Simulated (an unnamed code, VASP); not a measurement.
**P (blue phosphorene, 1 layer) in two plane-wave programs**

Wanted: the spread between two codes on one cell, functional and k mesh. Of the first pair: The structure shown is the start of the unnamed-code relaxation below; VASP solves that cell, so the two are compared at the walk's first step.

Calculated with the unnamed code; plane waves, with VASP 6.6.1 beside it; PBE.

## (1) Set-up

The cell holds 2 atoms: 2 P. Cell: a = 3.280 Å, b = 3.280 Å, c = 17.240 Å, α = 90.0°, β = 90.0°, γ = 120.0°. Vacuum lies along c.

## (2) the unnamed code: relaxation, PBE

The unnamed code runs on its default PAW (the set named soft_2) files.

The two programs are compared at the cell with which this relaxation starts, whose forces are those of its first step.

The input, input.yaml:

```yaml
crystal:
  lattice:
    - [3.28, 0.0, 0.0]
    - [-1.64, 2.8405633244, 0.0]
    - [0.0, 0.0, 17.24]
  atoms:
    - { symbol: P, position: [0.6666666667, 0.3333333333, 0.464037123] }
    - { symbol: P, position: [0.3333333333, 0.6666666667, 0.535962877] }
kpoints:
  mp_grid: { grid: [12, 12, 1] }
hamiltonian:
  xc: pbe
scf:
  occupations: { method: fermi_dirac, width: 0.05 }
  convergence: { dr2_threshold: 1.0e-08 }
efield:
  axis: 3
  dipole_correction: true
  ramp_position: 0.97
  ramp_width: 0.04
relax:
  f_tol: 0.01
  cell: { fix: [c, alpha, beta] }
output:
  write_potential: true
  write_density: true
  volumetric_format: npy
```

Run with:

```sh
> dft run input.yaml --threads 2 --pin off --max-ram 4096MiB --backend cpu --events-out ev --progress --plain --runs-dir out
```

Numbers of over 12 decimals in the logs are rounded to 6 here.

Log:

```text
Warning: relax.cell: scf.convergence.dr2_threshold = 1e-8 eV is looser than the 2e-10 eV advised for a relaxation that steers and ends on the stress (1e-10 eV for each atom of the cell: 2). What an SCF threshold leaves in a stress goes as its square root, and in the free energy as the threshold itself, and one threshold admits the most on a small cell: [figures from the program's tests cut] Set scf.convergence.dr2_threshold to 2e-10 eV or tighter. The threshold is an SCF's pass mark: one that does not reach it within its budget of iterations ends unconverged, or closes short of it on a stop that the run arms, and scf.convergence.dr2_threshold's page says what that costs each kind of run
Engine: dft, aarch64-unknown-linux-gnu
Pseudopotentials: kind: paw
Pseudopotential: P, paw, valence charge 5, recommended cutoff 420 eV (normal), P.paw
Functional definition: PBE
  parameter kappa = 0.804
  parameter beta = 0.066725
  exchange = pbe_x(kappa = kappa, mu = beta*pi^2/3)
  correlation = pbe_c(beta = beta)
Crystal: 2 atoms, lattice volume = 160.626 Å³
Basis set: ecut = 420 eV, 3189 PW (Γ), exchange–correlation on 48×48×240 points (8 copies of the dense FFT grid, shifted against one another)
Bands: 9, of which v1, the nominal top of the filled ones, is band 5 counted from 1 (4 counted from 0)
Symmetry: 6 space group operations
k-points: 19 of 144 (time reversal used)
Non-local potential: P, projectors of the file, l = 0: 2, l = 1: 2, l = 2: 2
PAW form: soft (Blöchl's): semilocal exchange-correlation on the pseudo side does not see the compensation charge
PAW one-centre angular grid: P, 110 points (default); XC on 64 Gauss nodes
Initial density: superposition of atomic densities (neutral atoms: chi_scale 0, normalization atom), corrected by the library's trained network
Initial wavefunctions: pseudopotential atomic-orbital guess
Functional: x = pbe(κ = 0.804, μ = 0.219515), c = pbe(β = 0.066725)
SCF iter   1: F=—  HF=-1511.324549 eV  |F-HF|=—  |Δ(HF+E_count)|=         —  Δρ=1.47e-3  dr2=3.67e-3  ethr=1.77e-3  p=-0.000 e·Å  D=-1.17e-4 V/Å  ΔV_dip=0.00 eV  dr2_dipole=3.08e-7  V_vac-E_F(+/−)=5.18/5.18 eV  ⟨swp⟩=8.8  Hψ=1867  notcnv=0
efield: sawtooth ramp at fractional position 0.9700 (set: `efield.ramp_position`, or a place that a band, a saddle search or an elastic batch's reference lends), width 0.0400; the density the first Hamiltonian is built on has a dipole p = -0.000 e·Å; the dipole correction subtracts the counter field D = -1.17e-4 V/Å, which shifts the + side's vacuum level by +0.00 eV against the − side's; the planar-averaged density in the ramp window peaks in size at 7.3e-6 e/Å³
preconditioner: auto → none  [insulator: Δε(μ)=1.877 eV  Ē_g=10.018 eV  σ=0.050 eV  W_gap=1.00  n_scr=8 (ndim 8)  ℏωp=9.3 eV  f_vac=0.672  D(μ)=0.00/eV (n_scr^D=0)  ε∞_Penn≈1.9]
SCF iter   2: F=—  HF=-1511.323560 eV  |F-HF|=—  |Δ(HF+E_count)|=   9.89e-4  Δρ=6.51e-4  dr2=6.33e-4  ethr=3.67e-5  p=0.000 e·Å  D=3.00e-4 V/Å  ΔV_dip=-0.01 eV  dr2_dipole=2.49e-6  V_vac-E_F(+/−)=5.18/5.18 eV  ⟨swp⟩=2.7  Hψ=454  notcnv=0
SCF iter   3: F=—  HF=-1511.323601 eV  |F-HF|=—  |Δ(HF+E_count)|=   4.06e-5  Δρ=2.37e-4  dr2=5.85e-4  ethr=6.33e-6  p=-0.002 e·Å  D=-2.31e-3 V/Å  ΔV_dip=0.04 eV  dr2_dipole=1.22e-4  V_vac-E_F(+/−)=5.21/5.17 eV  ⟨swp⟩=2.6  Hψ=330  notcnv=0
SCF iter   4: F=—  HF=-1511.323523 eV  |F-HF|=—  |Δ(HF+E_count)|=   7.73e-5  Δρ=1.43e-4  dr2=1.31e-4  ethr=5.85e-6  p=0.001 e·Å  D=1.01e-3 V/Å  ΔV_dip=-0.02 eV  dr2_dipole=2.40e-5  V_vac-E_F(+/−)=5.18/5.20 eV  ⟨swp⟩=1.6  Hψ=189  notcnv=0
SCF iter   5: F=—  HF=-1511.323505 eV  |F-HF|=—  |Δ(HF+E_count)|=   1.80e-5  Δρ=5.80e-5  dr2=8.47e-6  ethr=1.31e-6  p=0.000 e·Å  D=2.44e-4 V/Å  ΔV_dip=-0.00 eV  dr2_dipole=1.29e-6  V_vac-E_F(+/−)=5.19/5.20 eV  ⟨swp⟩=2.4  Hψ=224  notcnv=0
SCF iter   6: F=—  HF=-1511.323493 eV  |F-HF|=—  |Δ(HF+E_count)|=   1.22e-5  Δρ=1.84e-5  dr2=3.63e-7  ethr=8.47e-8  p=0.000 e·Å  D=3.44e-5 V/Å  ΔV_dip=-0.00 eV  dr2_dipole=2.80e-8  V_vac-E_F(+/−)=5.19/5.19 eV  ⟨swp⟩=2.5  Hψ=252  notcnv=0
SCF iter   7: F=-1511.323494 eV  HF=-1511.323494 eV  |F-HF|=1.43e-8  |Δ(HF+E_count)|=   6.70e-7  Δρ=2.96e-6  dr2=6.89e-9  ethr=1.00e-10  p=0.000 e·Å  D=3.66e-6 V/Å  ΔV_dip=-0.00 eV  dr2_dipole=1.26e-10  V_vac-E_F(+/−)=5.19/5.19 eV  ⟨swp⟩=9.8  Hψ=1366  notcnv=0
SCF 1 converged in 7 iterations: F = -1511.323494 eV  dr2 = 6.89e-9
  Residual-converged pass: ⟨swp⟩=1.1  Hψ=249  notcnv=0  max |occ|·‖R‖ = 7.0e-9 eV (tolerance 1.0e-8 eV)  dr2=6.89e-9  dr2_onsite=5.49e-11  max |Δocc| = 8.6e-22
  greatest PAW one-centre occupation: 0.818 electrons in one spin orbital (limit 2), on the P atom at site 0 (counted from 0), in its partial waves of l = 0
relax step   1: F+E_penalty+E_count = -1511.32349379 eV  Δ(F+E_penalty+E_count) = +0.000e0 eV  max|allowed force component| = 2.636e-2 eV/Å  Δτ_max = 0.0000 Å  P = +0.025 GPa  Ω = 160.626 Å³  fix = [c, alpha, beta]  reactions: c +0.033 GPa  (7 SCF iters, accepted)
[...]
relax step   2: F+E_penalty+E_count = -1511.32351213 eV  Δ(F+E_penalty+E_count) = -1.834e-5 eV  max|allowed force component| = 3.124e-3 eV/Å  Δτ_max = 0.0010 Å  P = +0.011 GPa  Ω = 160.583 Å³  energy of the carried Pulay correction = +1.345e-6 eV  fix = [c, alpha, beta]  reactions: c -0.004 GPa  (5 SCF iters, accepted)
[...]
relax step   3: F+E_penalty+E_count = -1511.32351203 eV  Δ(F+E_penalty+E_count) = +9.821e-8 eV  max|allowed force component| = 3.110e-3 eV/Å  Δτ_max = 0.0000 Å  P = +0.011 GPa  Ω = 160.583 Å³  fix = [c, alpha, beta]  reactions: c -0.004 GPa  stress off target by 1.80e-2 GPa on what of the cell is left free  SCF on the basis re-selected at this cell (its energy is not comparable with the rows above)  (3 SCF iters)
basis re-selected at this cell: Δ(F+E_penalty+E_count) = +9.821e-8 eV, ΔP = -0.000 GPa vs the last step (what re-selecting the basis moved, of the pressure what is left beyond the Pulay correction that the steps carried, after the strain that the cell walked since its last selection, with what the two solves' SCF thresholds leave and, on support functions, any second-order correction that the steps lacked; it is no m [...]
SCF converged after 3 iterations
Free energy (F): -1511.323512 eV
Harris-Foulkes:  -1511.323512 eV  (|F-HF|=6.21e-9)
Internal energy: -1511.323512 eV  (E = F + TS)
E sigma→0 (E₀):  -1511.323512 eV
Fermi energy:    -2.239762 eV
Dipole field:    D = -0.000044 V/Å  (p = -0.000039 e·Å, saw-weighted, corrected)
Work function:   Φ+ = 5.1920 eV   Φ− = 5.1912 eV
Levels:          The Fermi level and band energies are counted from a zero that moves with the ramp; work functions are not
--- Per-component energies (eV) ---
  E_band       = -84.130280
  E_kinetic    = 138.594037
  E_local      = -2028.096918  (includes V_loc(G=0)·N_el)
  E_nonlocal   = 67.939884
  E_hartree    = 936.208500
  E_xc         = -121.806725
  E_vxc        = -119.917404  (∫ρ·V_xc dr)
  E_paw        = -1138.662620  (= ΣΔE_a)
  E_vpaw       = -15.066903  (= ΣTr[D̂ρ^β])
  E_aug_tail   = 0.000007  (compensation charges beyond the density's cutoff)
  E_efield     = 0.000000  (sawtooth field / dipole correction)
  E_vefield    = 0.000076  (∫n·V_field dr)
  E_ewald      = 634.500323
  E_smearing   = -0.000000  (= −TS)
  E_closure    = -0.000000  (closes the sum)
  Σ components = -1511.323512   (vs F -1511.323512, Δ=0.00e0)
--- Forces (eV/Å), atoms counted from 1 ---
  atom   1  P      0.00000000    -0.00000000     0.00311421
  atom   2  P      0.00000000     0.00000000    -0.00310595
  max |Σ_I F_I| component: 8.27e-6 eV/Å
--- Stress (GPa, compression-positive) ---
        0.017990      -0.000000       0.000000
       -0.000000       0.017990      -0.000000
        0.000000      -0.000000      -0.003855
  P = ⅓ Tr σ = 0.0107 GPa (0.107 kbar)
--- Band table (eV; the first three rows and the last of 19) ---
  k-point 0: bands = ["-17.3318", "-9.6119", "-3.6213", "-3.3418", "-3.3418", "0.5460", "0.6835", "0.6835", "2.1563"]
  k-point 1: bands = ["-17.2200", "-9.5376", "-4.2261", "-3.5896", "-3.5558", "0.3640", "0.9995", "1.4075", "2.2998"]
  k-point 2: bands = ["-16.8871", "-9.3612", "-5.8113", "-4.1250", "-3.3898", "-0.3046", "1.6365", "2.3902", "2.6968"]
  k-point 18: bands = ["-12.8551", "-12.8551", "-8.5578", "-4.9394", "-4.9393", "-1.0393", "2.3143", "2.3144", "5.0653"]
--- Relaxed structure (2 steps of the walk, 2 accepted, 1 SCFs on fresh bases) ---
  F+E_penalty+E_count = -1511.32351203 eV   max|allowed force component| = 3.110e-3 eV/Å   (the final SCF, on the basis selected at the relaxed cell)
  cell:  # Å, volume = 160.5826 Å³
    - [3.279558, 0.0, 0]
    - [-1.639779, 2.840181, 0]
    - [0, 0, 17.24]
  atoms:
    - { symbol: P, position: [0.666667, 0.333333, 0.463981] }
    - { symbol: P, position: [0.333333, 0.666667, 0.536019] }
```

The job ended after 4.5 s (2 threads of Arm Neoverse V2, shared host; peak memory 0.37 GiB).

The column dr2 measures how far the density is from self-consistency, as an energy; F and HF (Harris–Foulkes) agree once it is small.

## (3) VASP: single point, PBE, start cell, pair 1

The same cell, functional, mesh and smearing now go to VASP, with its own data sets.

Lines of VASP's logs that name or quote its potential files are left out.

The input, INCAR:

```
SYSTEM = P
PREC = Accurate
ENCUT = 400
EDIFF = 1E-06
NELM = 120
ISMEAR = -1
SIGMA = 0.05
LREAL = .FALSE.
ALGO = Normal
GGA = PE
NBANDS = 11
LORBIT = 11
LWAVE = .FALSE.
LCHARG = .FALSE.
ISIF = 2
LDIPOL = .TRUE.
IDIPOL = 3
DIPOL = 0.5 0.5 0.5
LVHAR = .TRUE.
LASPH = .TRUE.
GGA_COMPAT = .FALSE.
EFERMI = MIDGAP
NELMDL = -8
```

The input, POSCAR:

```
P
1.0
    3.2800000000      0.0000000000      0.0000000000
   -1.6400000000      2.8405630000      0.0000000000
    0.0000000000      0.0000000000     17.2400000000
P
2
Direct
    0.6666666080      0.3333332160      0.4640371230
    0.3333333920      0.6666667840      0.5359628770
```

The input, KPOINTS:

```
Automatic mesh
0
Gamma
12 12 1
0 0 0
```

Potentials, in the order of the species: P (PBE family, release 64).

Run with:

```sh
> mpirun -np 1 vasp_std
```

Log:

```text
[banner, memory and clock lines left out]
running    1 mpi-ranks, on    1 nodes
 distrk:  each k-point on    1 cores,    1 groups
 distr:  one band on    1 cores,    1 groups

 POSCAR found type information on POSCAR P
 POSCAR found :  1 types and       2 ions
 LDA part: xc-table for (Slater+PW92), standard interpolation
 POSCAR, INCAR and KPOINTS ok, starting setup
 FFT: planning ... GRIDC
 FFT: planning ... GRID_SOFT
 FFT: planning ... GRID
 WAVECAR not read
 entering main loop
       N       E                     dE             d eps       ncg     rms          rms(c)
DAV:   1     0.522395981427E+02    0.52240E+02   -0.29074E+03   418   0.512E+02
DAV:   2    -0.605866261649E+01   -0.58298E+02   -0.52258E+02   661   0.103E+02
DAV:   3    -0.107519026189E+02   -0.46932E+01   -0.46671E+01   563   0.367E+01
DAV:   4    -0.108275822754E+02   -0.75680E-01   -0.75667E-01   621   0.535E+00
DAV:   5    -0.108281156738E+02   -0.53340E-03   -0.53337E-03   579   0.436E-01
DAV:   6    -0.108281290384E+02   -0.13365E-04   -0.13365E-04   651   0.610E-02
DAV:   7    -0.108281291538E+02   -0.11545E-06   -0.11572E-06   611   0.487E-03
DAV:   8    -0.108281291575E+02   -0.37115E-08   -0.34856E-08   529   0.668E-04    0.693E+00
DAV:   9    -0.107614296624E+02    0.66699E-01   -0.44314E-02   545   0.106E+00    0.407E+00
DAV:  10    -0.107324123449E+02    0.29017E-01   -0.80046E-02   566   0.146E+00    0.221E-01
DAV:  11    -0.107326610473E+02   -0.24870E-03   -0.43623E-03   503   0.444E-01    0.881E-02
DAV:  12    -0.107326793625E+02   -0.18315E-04   -0.18916E-04   605   0.892E-02    0.581E-02
DAV:  13    -0.107327089267E+02   -0.29564E-04   -0.10376E-04   519   0.514E-02    0.144E-02
DAV:  14    -0.107327240568E+02   -0.15130E-04   -0.82973E-06   589   0.180E-02    0.139E-02
DAV:  15    -0.107327890123E+02   -0.64955E-04   -0.33001E-05   462   0.204E-02    0.246E-02
DAV:  16    -0.107327906476E+02   -0.16353E-05   -0.12939E-06   619   0.581E-03    0.126E-02
DAV:  17    -0.107328104653E+02   -0.19818E-04   -0.26230E-06   473   0.675E-03    0.561E-03
DAV:  18    -0.107328141102E+02   -0.36449E-05   -0.27776E-07   592   0.205E-03    0.461E-03
DAV:  19    -0.107328266255E+02   -0.12515E-04   -0.61370E-07   528   0.274E-03    0.575E-03
DAV:  20    -0.107328301537E+02   -0.35282E-05   -0.61556E-08   512   0.103E-03    0.336E-03
DAV:  21    -0.107328335617E+02   -0.34079E-05   -0.14385E-07   488   0.153E-03    0.150E-03
DAV:  22    -0.107328341593E+02   -0.59765E-06   -0.12341E-08   442   0.575E-04
   1 F= -.10732834E+02 E0= -.10732834E+02  d E =-.108826E-08
```

(Continued in part 2 of 2.)

[Lines on the potential files, build, host, timing and source positions are cut from VASP's logs without a mark.]

[Logs are printed without paths, hosts, clocks, repeated set-up lines and the standing remarks that a program may print on its own settings, such as how far it seeks lower states.]

[Hosts, paths, dates, database ids (printed as entryN), source tags and the programs' standing remarks are cut or masked in the printed files.]

[VASP runs that did not converge can be left out without a line of their own.]
